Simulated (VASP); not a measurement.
MnGe (relaxed from the rocksalt structure, space group Fm-3m): computed properties

These are PBEsol GGA, VASP's PBE PAW potentials (set 64) (plane waves; VASP 6.6.1) values and carry that method's errors.

For MnGe, the space group is Fm-3m (225) and the cell is a = 4.945 Å, b = 4.945 Å, c = 4.945 Å, α = 90.00°, β = 90.00°, γ = 90.00°. The volume per atom is 15.11 Å³/atom, the band gap (over mesh and band path) comes out as none (metal, semimetal or under 0.01 eV) and the moment is 2.80 μB per formula unit, in ferromagnetic order (the two-atom cell that was run has one Mn and can't hold antiferromagnetic order). The density is 7.01 g/cm³.

```xyz
2
Lattice="0.0000 2.4724 2.4724 2.4724 0.0000 2.4724 2.4724 2.4724 0.0000" Properties=species:S:1:pos:R:3 pbc="T T T"
Ge     2.4724     2.4724     4.9447
Mn     2.4724     2.4724     2.4724
```
Starting moments (μB, in the order of the record's atoms Ge Mn): -0.1 2.9.

The structure was generated: MnGe was put into the rocksalt type (Fm-3m), which need not be its known phase. It was relaxed first, which changed the volume by -18 %. Symmetry was kept, so distortions that lower it aren't found.
